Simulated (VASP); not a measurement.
A convergence study with VASP on CdS (zinc blende): a few settings are varied, all else stays as given below, so the limit is that of these other settings. The cell's lengths are 1 % over those of the tabulated start and one atom is moved, so it is off equilibrium.

```xyz
2
Lattice="0.0000 2.9391 2.9391 2.9391 0.0000 2.9391 2.9391 2.9391 0.0000" Properties=species:S:1:pos:R:3 pbc="T T T"
Cd     0.0000     0.0000     0.0000
S      1.5301     1.4695     1.4695
```

These are PBE GGA, VASP's PBE PAW potentials (set 64) (plane waves; VASP) values and carry that method's errors. The last row used: 550 eV cut-off, 7×7×7 Γ-centred mesh, Gaussian smearing of 0.050 eV, potentials Cd S.

```tsv
setting	E (eV/atom)	pressure (GPa)	electronic steps
ALGO = Normal, EDIFF = 1E-2	-3.0648	-0.38	8
ALGO = Normal, EDIFF = 1E-3	-3.0648	1.84	9
ALGO = Normal, EDIFF = 1E-4	-3.0649	1.64	11
ALGO = Normal, EDIFF = 1E-5	-3.0649	1.79	12
ALGO = Normal, EDIFF = 1E-6	-3.0649	1.79	14
ALGO = Normal, EDIFF = 1E-7	-3.0649	1.79	14
ALGO = Normal, EDIFF = 1E-8	-3.0649	1.79	16
ALGO = Normal, EDIFF = 1E-9	-3.0649	1.79	20
ALGO = Fast, EDIFF = 1E-2	-3.0645	1.71	8
ALGO = Fast, EDIFF = 1E-3	-3.0648	1.58	9
ALGO = Fast, EDIFF = 1E-4	-3.0648	2.08	10
ALGO = Fast, EDIFF = 1E-5	-3.0649	1.78	12
ALGO = Fast, EDIFF = 1E-6	-3.0649	1.83	14
ALGO = Fast, EDIFF = 1E-7	-3.0649	1.80	16
ALGO = Fast, EDIFF = 1E-8	-3.0649	1.79	20
ALGO = Fast, EDIFF = 1E-9	-3.0649	1.79	22
ALGO = All, EDIFF = 1E-2	-3.0647	1.57	10
ALGO = All, EDIFF = 1E-3	-3.0649	1.90	11
ALGO = All, EDIFF = 1E-4	-3.0649	1.79	12
ALGO = All, EDIFF = 1E-5	-3.0649	1.77	13
ALGO = All, EDIFF = 1E-6	-3.0649	1.83	14
ALGO = All, EDIFF = 1E-7	-3.0649	1.80	19
ALGO = All, EDIFF = 1E-8	-3.0649	1.80	19
ALGO = All, EDIFF = 1E-9	-3.0649	1.80	19
```

Left out are rungs that failed or repeat a setting and relaxations that didn't move; long series are thinned to 24 rows.

The compound is CdS in the zinc blende structure, a metastable form; wurtzite is the usual one. The cell was not relaxed at this level, it is distorted from the ideal structure.
